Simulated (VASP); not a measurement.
Level of theory: PBE GGA with spin-orbit coupling, VASP's PBE PAW potentials (set 64) (plane waves; VASP).

VASP input:

**POSCAR**
```
Co
8.0462790
  0.3094549931   0.0000000000   0.0000000000
 -0.1547274966   0.2679959110   0.0000000000
  0.0000000000   0.0000000000   0.4999999753
Co
2
Cartesian
 -0.0000001547   0.1786640300   0.1249999938
  0.1547276513   0.0893318810   0.3749999815
```

File KPOINTS:
```
Automatic mesh
0
Gamma
19 19 10
0 0 0
```

**INCAR**
```
SYSTEM = Co
PREC = Accurate
ENCUT = 400
EDIFF = 1E-7
NELM = 100
ALGO = Normal
LREAL = .FALSE.
LASPH = .TRUE.
ISMEAR = -5
GGA = PE
LMAXMIX = 4
LORBIT = 11
LWAVE = .FALSE.
LCHARG = .FALSE.
GGA_COMPAT = .FALSE.
LSORBIT = .TRUE.
ISYM = 2
ICHARG = 11
SAXIS = 0 0 1
NBANDS = 30
LORBMOM = .TRUE.
```

POTCAR, in this order: Co (PBE.64 set). Program: vasp_ncl. Read from the step before: CHGCAR. The INCAR's line for the spin-polarised start is left out here.

The run wrote:

OSZICAR:
```
       N       E                     dE             d eps       ncg     rms          rms(c)
DAV:   1     0.101356039539E+03    0.10136E+03   -0.67881E+03 22144   0.140E+03
DAV:   2    -0.799652014312E+01   -0.10935E+03   -0.10218E+03 21996   0.279E+02
DAV:   3    -0.139875430964E+02   -0.59910E+01   -0.57773E+01 24576   0.874E+01
DAV:   4    -0.140847048723E+02   -0.97162E-01   -0.97123E-01 26858   0.108E+01
DAV:   5    -0.140889866621E+02   -0.42818E-02   -0.42904E-02 32070   0.175E+00
DAV:   6    -0.140890874362E+02   -0.10077E-03   -0.10107E-03 28122   0.249E-01
DAV:   7    -0.140890889244E+02   -0.14883E-05   -0.14933E-05 31932   0.328E-02
DAV:   8    -0.140890889461E+02   -0.21683E-07   -0.21037E-07 24352   0.408E-03
   1 F= -.14089089E+02 E0= -.14089089E+02  d E =0.000000E+00  mag=     0.0000     0.0000     3.1780
```

**OUTCAR**
```



 magnetization (x)

# of ion       s       p       d       tot
------------------------------------------
    1        0.000   0.000   0.000   0.000
    2        0.000   0.000   0.000   0.000
--------------------------------------------------
tot          0.000   0.000   0.000   0.000

 magnetization (y)

# of ion       s       p       d       tot
------------------------------------------
    1        0.000   0.000  -0.000  -0.000
    2       -0.000  -0.000   0.000   0.000
--------------------------------------------------
tot         -0.000  -0.000   0.000  -0.000

 magnetization (z)

# of ion       s       p       d       tot
------------------------------------------
    1       -0.014  -0.053   1.684   1.616
    2       -0.014  -0.053   1.684   1.616
--------------------------------------------------
tot         -0.028  -0.106   3.368   3.233

 orbital moment (x)

 # of ion     p       d       tot
 ----------------------------------------
  1         0.000   0.000   0.000
  2         0.000   0.000   0.000

 orbital moment (y)

 # of ion     p       d       tot
 ----------------------------------------
  1         0.000   0.000   0.000
  2         0.000  -0.000  -0.000

 orbital moment (z)

 # of ion     p       d       tot
 ----------------------------------------
  1         0.001   0.080   0.081
  2         0.001   0.080   0.081

 Ion:    1  E_soc:     -0.0160620

 Ion:    2  E_soc:     -0.0160620
```
(Selected blocks of OUTCAR.)

**OUTCAR**
```
 val. band max:       10.3503447858   @ k =   0.3684   0.1053   0.5000

 cond. band min:      10.1722976350   @ k =  -0.2632   0.3158   0.5000



 k-point     1 :       0.0000    0.0000    0.0000
  band No.  band energies     occupation
      1       1.3598      1.00000
      2       1.4054      1.00000
      3       5.1538      1.00000
      4       6.1338      1.00000
      5       7.6484      1.00000
      6       7.7043      1.00000
      7       7.7955      1.00000
      8       7.9609      1.00000
      9       8.1142      1.00000
     10       8.3411      1.00000
     11       8.4231      1.00000
     12       9.2706      1.00000
     13       9.3497      1.00000
     14       9.4328      1.00000
     15       9.4572      1.00000
     16       9.5640      1.00000
     17       9.6625      1.00000
     18       9.8039      1.00000
     19      10.1087      1.00000
     20      10.1841      1.00000
     21      10.2026      1.00000
     22      10.2387      0.29595
     23      11.3275      0.00000
     24      11.4133      0.00000
     25      16.7100      0.00000
     26      17.7518      0.00000
     27      32.0598      0.00000
     28      32.3085      0.00000
     29      34.8132      0.00000
     30      34.9971      0.00000

 k-point     2 :       0.0526   -0.0000    0.0000
  band No.  band energies     occupation
      1       1.4576      1.00000
      2       1.5034      1.00000
      3       5.2135      1.00000
      4       6.2010      1.00000
      5       7.5613      1.00000
      6       7.7565      1.00000
      7       7.8634      1.00000
      8       7.9637      1.00000
      9       8.1293      1.00000
     10       8.3033      1.00000
     11       8.3832      1.00000
     12       9.0304      1.00000
     13       9.1830      1.00000
     14       9.3969      1.00000
     15       9.5179      1.00000
     16       9.5304      1.00000
     17       9.6612      1.00000
     18       9.8204      1.00000
     19       9.8383      1.00000
...
```

The density is held fixed in this step, so its total energy isn't self-consistent and its stress isn't reliable. Energy differences between spin axes at the same fixed density do have a meaning: they estimate the magnetic anisotropy (force theorem). Moments are given in the frame of SAXIS. The run has a spin-polarised start.

The structure comes from a computed database's Co entry (P6_3/mmc); how it stands against other phases isn't given here. It was relaxed first.
